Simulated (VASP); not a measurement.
Computed with PBE GGA with spin-orbit coupling, VASP's PBE PAW potentials (set 64) (plane waves; VASP 6.6.1).

Input for VASP

File KPOINTS:
```
Automatic mesh
0
Gamma
9 9 9
0 0 0
```

File POSCAR:
```
CdTe
1
    0.0000000000     3.2919610000     3.2919610000
    3.2919610000     0.0000000000     3.2919610000
    3.2919610000     3.2919610000     0.0000000000
Cd Te
1 1
Direct
  0.0000000000   0.0000000000   0.0000000000
  0.2500000000   0.2500000000   0.2500000000
```

**INCAR**
```
# general
SYSTEM        = CdTe
PREC          = Accurate
ENCUT         = 300
LREAL         = F   # projection in real space or not
LASPH         = T   # aspherical one-centre terms

# electronic loop
EDIFF         = 1E-6
NELM          = 100   # most electronic steps
ALGO          = Normal
LMAXMIX       = 4

# smearing
ISMEAR        = 0   # Gaussian
SIGMA         = 0.01

# functional
GGA           = PE   # PBE
GGA_COMPAT    = F

# spin
MAGMOM        = 0.0 0.0 0.0 0.0 0.0 0.0
LSORBIT       = T
LNONCOLLINEAR = T

# ions
ISIF          = 2   # forces and stress, cell fixed

# output
LWAVE         = F
LCHARG        = F
LORBIT        = 11
```

POTCAR, in this order: Cd Te (PBE.64 set). Program: vasp_ncl.

What VASP printed:

### OUTCAR
```
 ion  position               nearest neighbor table
   1  0.000  0.000  0.000-   2 2.85   2 2.85   2 2.85   2 2.85
   2  0.250  0.250  0.250-   1 2.85   1 2.85   1 2.85   1 2.85
  LATTYP: Found a face centered cubic cell.
 ALAT       =     6.5839220000
 Subroutine PRICEL returns:
 Original cell was already a primitive cell.
 Subroutine GETGRP returns: Found 24 space group operations
The static configuration has the point symmetry T_d .
The dynamic configuration has the point symmetry T_d .
The overall configuration has the point symmetry T_d .
 Subroutine INISYM returns: Found 24 space group operations
 Subroutine IBZKPT returns following result:
 Found     55 irreducible k-points:

 Following reciprocal coordinates:
            Coordinates               Weight
  0.000000  0.000000  0.000000      1.000000
  0.111111  0.000000  0.000000      4.000000
 -0.111111  0.000000  0.000000      4.000000
  0.222222  0.000000  0.000000      4.000000
 -0.222222  0.000000  0.000000      4.000000
  0.333333  0.000000  0.000000      4.000000
 -0.333333  0.000000  0.000000      4.000000
  0.444444  0.000000  0.000000      4.000000
 -0.444444  0.000000  0.000000      4.000000
  0.111111  0.111111  0.000000      6.000000
  0.222222  0.111111  0.000000     12.000000
 -0.222222 -0.111111  0.000000     12.000000
  0.333333  0.111111  0.000000     12.000000
 -0.333333 -0.111111  0.000000     12.000000
  0.444444  0.111111  0.000000     12.000000
 -0.444444 -0.111111  0.000000     12.000000
 -0.444444  0.111111  0.000000     12.000000
  0.444444 -0.111111  0.000000     12.000000
 -0.333333  0.111111  0.000000     12.000000
  0.333333 -0.111111  0.000000     12.000000
 -0.222222  0.111111  0.000000     12.000000
  0.222222 -0.111111  0.000000     12.000000
 -0.111111  0.111111  0.000000     12.000000
...
```

### OSZICAR
```
       N       E                     dE             d eps       ncg     rms          rms(c)
DAV:   1     0.798748213126E+02    0.79875E+02   -0.61179E+03  2924   0.770E+02
DAV:   2    -0.174957531477E+01   -0.81624E+02   -0.79408E+02  3300   0.230E+02
DAV:   3    -0.512535956107E+01   -0.33758E+01   -0.33607E+01  3292   0.479E+01
DAV:   4    -0.517151998255E+01   -0.46160E-01   -0.46149E-01  3654   0.471E+00
DAV:   5    -0.517189954658E+01   -0.37956E-03   -0.37956E-03  3212   0.444E-01    0.613E+00
DAV:   6    -0.494933553742E+01    0.22256E+00   -0.41592E-01  3026   0.816E+00    0.472E+00
DAV:   7    -0.493382890624E+01    0.15507E-01   -0.13330E-01  3054   0.243E+00    0.238E+00
DAV:   8    -0.493436062069E+01   -0.53171E-03   -0.75924E-03  3212   0.921E-01    0.974E-01
DAV:   9    -0.493438705854E+01   -0.26438E-04   -0.69427E-04  3154   0.275E-01    0.323E-01
DAV:  10    -0.493458520236E+01   -0.19814E-03   -0.46579E-04  2996   0.191E-01    0.557E-02
DAV:  11    -0.493461730347E+01   -0.32101E-04   -0.30495E-05  3262   0.560E-02    0.231E-02
DAV:  12    -0.493463929692E+01   -0.21993E-04   -0.31867E-05  2918   0.363E-02    0.205E-02
DAV:  13    -0.493463952201E+01   -0.22509E-06   -0.67264E-07  2582   0.839E-03
   1 F= -.49346395E+01 E0= -.49346395E+01  d E =-.392208E-11  mag=     0.0000    -0.0000    -0.0000
```

File OUTCAR:
```
------------------------ aborting loop because EDIFF is reached ----------------------------------------
  FORCE on cell =-STRESS in cart. coord.  units (eV):
  Direction    XX          YY          ZZ          XY          YZ          ZX
  --------------------------------------------------------------------------------------
  Total        0.3129996      0.3129996      0.3129996      0.0000000      0.0000000      0.0000000
  in kB        7.0284631      7.0284631      7.0284631      0.0000000      0.0000000      0.0000000
  external PRESSURE =       7.0284631 kB  Pullay stress =       0.0000000 kB
  volume of cell :       71.35
      direct lattice vectors                 reciprocal lattice vectors
     0.000000000  3.291961000  3.291961000    -0.151885153  0.151885153  0.151885153
     3.291961000  0.000000000  3.291961000     0.151885153 -0.151885153  0.151885153
     3.291961000  3.291961000  0.000000000     0.151885153  0.151885153 -0.151885153
  FREE ENERGIE OF THE ION-ELECTRON SYSTEM (eV)
  ---------------------------------------------------
  free  energy   TOTEN  =        -4.9346395220 eV

  energy  without entropy=       -4.9346395220  energy(sigma->0) =       -4.93463952

 total charge

# of ion       s       p       d       tot
------------------------------------------
    1        0.467   0.292   9.505  10.265
    2        1.354   2.038   0.019   3.410
--------------------------------------------------
tot          1.821   2.331   9.524  13.675

 magnetization (x)

# of ion       s       p       d       tot
------------------------------------------
    1        0.000   0.000   0.000   0.000
    2        0.000   0.000   0.000   0.000
--------------------------------------------------
tot          0.000   0.000   0.000   0.000

 magnetization (y)

# of ion       s       p       d       tot
------------------------------------------
    1        0.000  -0.000   0.000   0.000
    2        0.000   0.000   0.000   0.000
--------------------------------------------------
tot          0.000  -0.000   0.000   0.000

 magnetization (z)

# of ion       s       p       d       tot
------------------------------------------
    1        0.000  -0.000   0.000   0.000
    2        0.000  -0.000   0.000  -0.000
--------------------------------------------------
tot          0.000  -0.000   0.000   0.000

 Ion:    1  E_soc:     -0.0585745

 Ion:    2  E_soc:     -0.1975092
```
(Selected blocks of OUTCAR.)

At this cut-off the stress carries a Pulay error, which pulls relaxed volumes low.

The structure comes from a computed database's CdTe entry (zinc blende), with the cell rescaled, which shifts the pressure; how it stands against other phases isn't given here. The cell was not relaxed at this level. The run is one of a series of settings (GGA_COMPAT = .FALSE., LNONCOLLINEAR = .TRUE., LSORBIT = .TRUE., MAGMOM = 0.0 0.0 0.0 0.0 0.0 0.0, program vasp_ncl against the base run), some of them coarse on purpose.
